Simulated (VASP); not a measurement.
Consider the following.

```
Zn
1.0
    2.65940     0.00000     0.00000
   -1.32970     2.30311     0.00000
    0.00000     0.00000     4.93680
Zn
2
Direct
  0.33333   0.66667   0.25000
  0.66667   0.33333   0.75000
```

Calculation: r2SCAN+rVV10, VASP's PBE PAW potentials (set 64) (plane waves; VASP). Run with 400 eV cut-off, 14×14×7 Γ-centred mesh, first-order Methfessel-Paxton smearing of 0.10 eV, potentials Zn.

Energy and stress use the plane-wave basis of the starting cell.

Q: The ions, cell shape and volume are relaxed. What does this cell relax into?

A: 
```
Zn
1.0
    2.63702     0.00000     0.00000
   -1.31851     2.28373     0.00000
    0.00000     0.00000     4.64702
Zn
2
Direct
  0.33333   0.66667   0.25000
  0.66667   0.33333   0.75000
```
Space group P6_3/mmc (194), at a tolerance of 0.03 Å.

Q: How do energy and volume change from the first to the last step?

A: The energy (σ→0) changes by -24.0 meV/atom and the volume by -7.4 %, in 14 ionic steps.

The structure comes from a measured Zn entry (P6_3/mmc) of the Crystallography Open Database, whose conditions weren't checked. This run relaxes it. Symmetry was kept, so distortions that lower it aren't found.
